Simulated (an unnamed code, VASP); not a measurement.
**Mo2NO2: VASP beside the unnamed code**

Wanted: the spread between two codes on one cell, functional and k mesh. Of the first pair: The structure shown is the start of the unnamed-code relaxation below; VASP solves that cell, so the two are compared at the walk's first step.

Method: plane waves, with VASP 6.6.1 beside it; PBEsol, in the unnamed code.

### 1. Set-up

The cell holds 10 atoms: 2 N, 4 Mo and 4 O. Cell: a = 3.128 Å, b = 5.417 Å, c = 32.600 Å, α = 90.0°, β = 90.0°, γ = 90.0°. It derives from Mo2NO2. Vacuum lies along c.

### 2. The unnamed code: relaxation, PBEsol

The unnamed code runs on its default PAW (the set named soft_2) files.

The two programs are compared at the cell with which this relaxation starts, whose forces are those of its first step.

input.yaml reads:

```yaml
crystal:
  lattice:
    - [3.1277744238, 0.0, 0.0]
    - [-1.0e-10, 5.4174642167, 0.0]
    - [0.0, 0.0, 32.6]
  atoms:
    - { symbol: "N", position: [1.0255772921, 0.0, 0.3067484663] }
    - { symbol: "N", position: [0.4744227079, 0.5, 0.3067484663] }
    - { symbol: Mo, position: [-0.0235092331, 0.3333333333, 0.3385189321] }
    - { symbol: Mo, position: [0.5235092331, 0.8333333333, 0.3385189321] }
    - { symbol: Mo, position: [0.5235092331, 0.1666666667, 0.2749780005] }
    - { symbol: Mo, position: [0.9764907669, 0.6666666667, 0.2749780005] }
    - { symbol: O, position: [0.4864211763, 0.1666666667, 0.3700080734] }
    - { symbol: O, position: [1.0135788237, 0.6666666667, 0.3700080734] }
    - { symbol: O, position: [0.0135788237, 0.3333333333, 0.2434888592] }
    - { symbol: O, position: [0.4864211763, 0.8333333333, 0.2434888592] }
  periodic: [true, true, false]
kpoints:
  mp_grid: { grid: [12, 8, 1] }
hamiltonian:
  xc: pbesol
scf:
  occupations: { method: methfessel_paxton, width: 0.15 }
output:
  forces: true
  stress: true
  eigenvalues: true
  write_density: true
  write_potential: true
  elf: true
  volumetric_format: npy
relax:
  adjacent_minimum: "off"
  f_tol: 0.002
  max_steps: 120
  cell: { stress_2d_tol: 0.005 }
```

Run with:

```console
$ dft run input.yaml --threads 8 --pin off --max-ram 14336MiB --backend cpu --events-out ev --progress --plain --runs-dir out
```

Numbers of over 12 decimals in the logs are rounded to 6 here.

Log:

```text
Engine: dft, aarch64-unknown-linux-gnu
Pseudopotentials: kind: paw
Pseudopotential: N, paw, valence charge 5, recommended cutoff 420 eV (normal), N.paw
Pseudopotential: Mo, paw, valence charge 14, recommended cutoff 420 eV (normal), Mo.paw
Pseudopotential: O, paw, valence charge 6, recommended cutoff 420 eV (normal), O.paw
Functional definition: PBEsol
  exchange = pbesol_x
  correlation = pbesol_c
Crystal: 10 atoms, lattice volume = 552.394 Å³
Basis set: ecut = 420 eV, 10793 PW (Γ), exchange–correlation on 48×80×450 points (8 copies of the dense FFT grid, shifted against one another)
Bands: 55, of which v1, the nominal top of the filled ones, is band 45 counted from 1 (44 counted from 0)
Symmetry: 4 space group operations
Space group: P2/c (ITA 13), of the structure as read, at distance tolerance 8.2e-5 Å
k-points: 35 of 96
Non-local potential: N, projectors of the file, l = 0: 2, l = 1: 2, l = 2: 1
Non-local potential: Mo, projectors of the file, l = 0: 3, l = 1: 2, l = 2: 2, l = 3: 1
Non-local potential: O, projectors of the file, l = 0: 2, l = 1: 2, l = 2: 1
PAW form: soft (Blöchl's): semilocal exchange-correlation on the pseudo side does not see the compensation charge
PAW frozen core: N, regenerated for the run's functional, and the local potential with it (the file was generated under x = pbe(κ = 0.804, μ = 0.219515), c = pbe(β = 0.066725))
PAW frozen core: Mo, regenerated for the run's functional, and the local potential with it (the file was generated under x = pbe(κ = 0.804, μ = 0.219515), c = pbe(β = 0.066725))
PAW frozen core: O, regenerated for the run's functional, and the local potential with it (the file was generated under x = pbe(κ = 0.804, μ = 0.219515), c = pbe(β = 0.066725))
PAW one-centre angular grid: N, 110 points (default); XC on 64 Gauss nodes
PAW one-centre angular grid: Mo, 590 points (default); XC on 64 Gauss nodes
PAW one-centre angular grid: O, 110 points (default); XC on 64 Gauss nodes
Initial density: superposition of atomic densities (neutral atoms: chi_scale 0, normalization atom), corrected by the library's trained network
Initial wavefunctions: pseudopotential atomic-orbital guess
Functional: x = pbesol(κ = 0.804, μ = 0.123457), c = pbesol(β = 0.046)
SCF iter   1: F=—  HF=-22591.551717 eV  |F-HF|=—  |Δ(HF+E_count)|=         —  Δρ=5.86e-3  dr2=1.45e-1  ethr=1.77e-3  ⟨swp⟩=11.9  Hψ=13281  notcnv=0
preconditioner: auto → LDOS  [metal: Δε(μ)=0.009 eV  Ē_g=9.218 eV  σ=0.150 eV  W_gap=0.05  n_scr=56 (ndim 8)  ℏωp=12.0 eV  f_vac=0.789  D(μ)=5.19/eV (n_scr^D=26)  β→1.0]
SCF iter   2: F=—  HF=-22591.555662 eV  |F-HF|=—  |Δ(HF+E_count)|=   3.94e-3  S|Δr|=    0.00e0  Δρ=4.28e-3  dr2=1.06e-1  ethr=1.61e-4  ⟨swp⟩=3.3  Hψ=5252  notcnv=0  defer=83
SCF iter   3: F=—  HF=-22591.531663 eV  |F-HF|=—  |Δ(HF+E_count)|=   2.40e-2  S|Δr|=    0.00e0  Δρ=5.25e-4  dr2=1.32e-3  ethr=1.18e-4  ⟨swp⟩=2.9  Hψ=3759  notcnv=0  defer=83
SCF iter   4: F=—  HF=-22591.531655 eV  |F-HF|=—  |Δ(HF+E_count)|=   7.40e-6  S|Δr|=    0.00e0  Δρ=1.29e-4  dr2=6.81e-5  ethr=1.47e-6  ⟨swp⟩=4.1  Hψ=5075  notcnv=0  defer=83
SCF iter   5: F=—  HF=-22591.531487 eV  |F-HF|=—  |Δ(HF+E_count)|=   1.69e-4  S|Δr|=    0.00e0  Δρ=2.65e-5  dr2=2.46e-6  ethr=7.56e-8  ⟨swp⟩=4.0  Hψ=5159  notcnv=0  defer=43
SCF iter   6: F=—  HF=-22591.531488 eV  |F-HF|=—  |Δ(HF+E_count)|=   1.26e-6  S|Δr|=    0.00e0  Δρ=9.18e-6  dr2=2.99e-7  ethr=2.74e-9  ⟨swp⟩=3.4  Hψ=4714  notcnv=0  defer=23
iter 7 did not close the SCF: its close was put off until two iterations running show no level that it waits for move by more than its bar (scf_convergence_deferred on its scf_iter line)
SCF iter   7: F=-22591.531488 eV  HF=-22591.531488 eV  |F-HF|=1.45e-7  |Δ(HF+E_count)|=   4.68e-7  S|Δr|=    0.00e0  Δρ=1.26e-6  dr2=5.80e-9  ethr=1.11e-10  ⟨swp⟩=29.2  Hψ=26506  notcnv=0
iter 8 did not close the SCF: its close was put off until two iterations running show no level that it waits for move by more than its bar (scf_convergence_deferred on its scf_iter line)
SCF iter   8: F=-22591.531488 eV  HF=-22591.531488 eV  |F-HF|=3.67e-8  |Δ(HF+E_count)|=   1.10e-7  S|Δr|=    0.00e0  Δρ=3.19e-7  dr2=2.98e-10  ethr=6.44e-12  ⟨swp⟩=12.5  Hψ=18833  notcnv=0
SCF iter   9: F=-22591.531488 eV  HF=-22591.531488 eV  |F-HF|=1.46e-9  |Δ(HF+E_count)|=   3.51e-8  S|Δr|=    0.00e0  Δρ=9.93e-8  dr2=4.56e-11  ethr=1.00e-12  ⟨swp⟩=11.3  Hψ=17515  notcnv=0
SCF 1 converged in 9 iterations: F = -22591.531488 eV  dr2 = 4.56e-11
  greatest PAW one-centre occupation: 0.999 electrons in one spin orbital (limit 2), on the Mo atom at site 5 (counted from 0), in its partial waves of l = 0
[...]
SCF 20 converged in 8 iterations: F = -22592.160697 eV  dr2 = 1.07e-13
relax step  20: F+E_penalty+E_count = -22592.16069678 eV  Δ(F+E_penalty+E_count) = +2.257e-5 eV  max|allowed force component| = 2.457e-4 eV/Å  Δτ_max = 0.0000 Å  P = +0.001 N/m  Ω = 535.157 Å³  fix = [c, alpha, beta]  reactions: c +0.000 N/m; alpha +0.000 N/m/rad  stress off target by 2.18e-3 N/m on what of the cell is left free  SCF on the basis re-selected at this cell (its energy is not comparable with the rows above)  (8 SCF iters)
basis re-selected at this cell: Δ(F+E_penalty+E_count) = +2.257e-5 eV, ΔP = -0.000 N/m vs the last step (what re-selecting the basis moved, of the pressure what is left beyond the Pulay correction that the steps carried, after the strain that the cell walked since its last selection, with what the two solves' SCF thresholds leave and, on support functions, any second-order correction that the steps lacked; it is no m [...]
WARN: The output density's exchange-correlation potential varies sharply where the density is thin. Do not read a vacuum level from v_tot or v_xc, or from such a field of the output density. On a cell that repeats whose density bears no net charge and no dipole along the vacuum's axis use v_es (v_loc + v_h of the components); under efield.dipole_correction with no amplitude use v_es + v_field, which holds any externa [...]
SCF converged after 8 iterations
Stability not checked: this state was not tested for a lower state beside it, because cold or Methfessel-Paxton smearing, or corrected tetrahedra, fill the levels in a way that the test cannot read (fill_not_monotonic; see scf.lower_state_search)
Free energy (F): -22592.160697 eV
Harris-Foulkes:  -22592.160697 eV  (|F-HF|=4.37e-10)
Internal energy: -22592.163532 eV  (E = F + TS)
E sigma→0 (E₀):  -22592.161405 eV
Entropy (-TS):   0.002835 eV (0.283 meV/atom)
Fermi energy:    -5.859332 eV
Step filling:    the computed levels leave a gap of 0.0436 eV = 0.3 smearing widths at the electron count; against every level under it full and every level over it empty, smearing changes F+E_penalty+E_count by +0.093 meV and its σ→0 estimate by -0.616 meV
--- Per-component energies (eV) ---
  E_band       = -2332.961092
  E_kinetic    = 2730.768407
  E_local      = -293187.400614  (includes V_loc(G=0)·N_el)
  E_nonlocal   = 859.849671
  E_hartree    = 144731.390565
  E_xc         = -1140.898319
  E_vxc        = -1441.014717  (∫ρ·V_xc dr)
  E_paw        = -13426.959995  (= ΣΔE_a)
  E_vpaw       = -757.955010  (= ΣTr[D̂ρ^β])
  E_aug_tail   = 0.010078  (compensation charges beyond the density's cutoff)
  E_ewald      = 136840.042128
  E_core_change = 1.034547  (= ΣΔE_core)
  E_smearing   = 0.002835  (= −TS)
  E_closure    = 0.000000  (closes the sum)
  Σ components = -22592.160697   (vs F -22592.160697, Δ=0.00e0)
--- Forces (eV/Å), atoms counted from 1 ---
  atom   1  N      0.00024571     0.00000000     0.00000000
  atom   2  N     -0.00024571    -0.00000000    -0.00000000
  atom   3  Mo     0.00023824    -0.00004804     0.00013994
  atom   4  Mo    -0.00023824    -0.00004804     0.00013994
  atom   5  Mo    -0.00023824     0.00004804    -0.00013994
  atom   6  Mo     0.00023824     0.00004804    -0.00013994
  atom   7  O      0.00014936     0.00003886    -0.00008672
  atom   8  O     -0.00014936     0.00003886    -0.00008672
  atom   9  O     -0.00014936    -0.00003886     0.00008672
  atom  10  O      0.00014936    -0.00003886     0.00008672
  max |Σ_I F_I| component: 0.00e0 eV/Å
--- 2D stress c σ (N/m, compression-positive) ---
        0.002183       0.000000      -0.000000
        0.000000      -0.000191      -0.000000
       -0.000000      -0.000000      -0.000000
  P = ½ c Tr σ = 0.0010 N/m
--- Band table (eV; the first three rows and the last of 35) ---
  k-point 0: bands = [... 41 lower, -8.1829, -7.7526, -7.1295, -6.5056, -5.9816, -5.3221, -4.6851, -4.2749, ... 6 higher]
  k-point 1: bands = [... 41 lower, -8.1045, -7.7734, -7.2892, -6.5936, -5.6848, -5.1936, -4.8714, -4.1593, ... 6 higher]
  k-point 2: bands = [... 41 lower, -7.9778, -7.8584, -7.4355, -6.5747, -5.2754, -5.0589, -4.9555, -4.1443, ... 6 higher]
  k-point 34: bands = [... 41 lower, -8.0869, -6.9425, -6.9425, -5.5198, -5.5198, -5.0969, -5.0969, -4.3466, ... 6 higher]
--- Relaxed structure (17 steps of the walk, 17 accepted, 3 SCFs on fresh bases) ---
  F+E_penalty+E_count = -22592.16069678 eV   max|allowed force component| = 2.457e-4 eV/Å   (the final SCF, on the basis selected at the relaxed cell)
  cell:  # Å, volume = 535.1574 Å³
    - [3.307410, 3.052544505743315e-11, 0]
    - [-4.580889353921564e-11, 4.963361, 0]
    - [0, 0, 32.6]
  atoms:
    - { symbol: N, position: [1.055342, 5.551131801154883e-19, 0.306748] }
    - { symbol: N, position: [0.444658, 0.500000, 0.306748] }
    - { symbol: Mo, position: [-0.061530, 0.351476, 0.340447] }
    - { symbol: Mo, position: [0.561530, 0.851476, 0.340447] }
    - { symbol: Mo, position: [0.561530, 0.148524, 0.273049] }
    - { symbol: Mo, position: [0.938470, 0.648524, 0.273049] }
    - { symbol: O, position: [0.459369, 0.192354, 0.371875] }
    - { symbol: O, position: [1.040631, 0.692354, 0.371875] }
    - { symbol: O, position: [0.040631, 0.307646, 0.241622] }
    - { symbol: O, position: [0.459369, 0.807646, 0.241622] }
```

Elapsed: 4.3 min, on 8 threads of Arm Neoverse V2, shared host.

Reading the cycles: dr2 is the Hartree energy of the density residual (eV), the measure of convergence; HF is the Harris–Foulkes estimate of the energy, which meets the free energy F at convergence.

[end of part 1 of 2]

[Lines on the potential files, build, host, timing and source positions are cut from VASP's logs without a mark.]

[Logs are printed without paths, hosts, clocks, repeated set-up lines and the standing remarks that a program may print on its own settings, such as how far it seeks lower states.]

[Hosts, paths, dates, database ids (printed as entryN), source tags and the programs' standing remarks are cut or masked in the printed files.]

[VASP runs that did not converge can be left out without a line of their own.]
